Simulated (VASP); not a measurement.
All values below come from PBE GGA, VASP's PBE PAW potentials (set 64) (plane waves; VASP).

A VASP calculation is set up with these files.

### INCAR
```
# general
SYSTEM  = ZrN
PREC    = Accurate
ENCUT   = 600
LREAL   = .False.
LASPH   = .True.

# electronic loop
EDIFF   = 1E-7
NELM    = 100
ALGO    = Normal
LMAXMIX = 4

# smearing
ISMEAR  = 1
SIGMA   = 0.1

# functional
GGA     = PE

# ions
ISIF    = 2

# output
LWAVE   = .False.
LCHARG  = .False.
```

**POSCAR**
```
ZrN
1
    0.0000000000     2.2978447759     2.2978447759
    2.2978447759     0.0000000000     2.2978447759
    2.2978447759     2.2978447759    -0.0000000000
Zr N
1 1
Direct
  0.0000000000   0.0000000000   0.0000000000
  0.4673607196   0.5326392804   0.5326392804
```

**KPOINTS**
```
K-points
0
Gamma
  12 12 12
```

POTCAR, in this order: Zr_sv N (PBE.64 set). Program: vasp_std.

### Question
What will the output report for the number of irreducible k-points (NKPTS), number of bands (NBANDS), largest plane-wave count, number of space-group operations, FFT grid (NGX, NGY, NGZ)?

### Answer

| Quantity | Value |
|---|---|
| number of irreducible k-points (NKPTS) | 163 |
| number of bands (NBANDS) | 12 |
| largest plane-wave count | 869 |
| number of space-group operations | 8 |
| FFT grid (NGX, NGY, NGZ) | 28 × 28 × 28 |

The compound is ZrN in the rock salt structure. This cell was strained or had an atom moved on purpose. The electron count is odd and the run is not spin-polarised, which forces a metal.
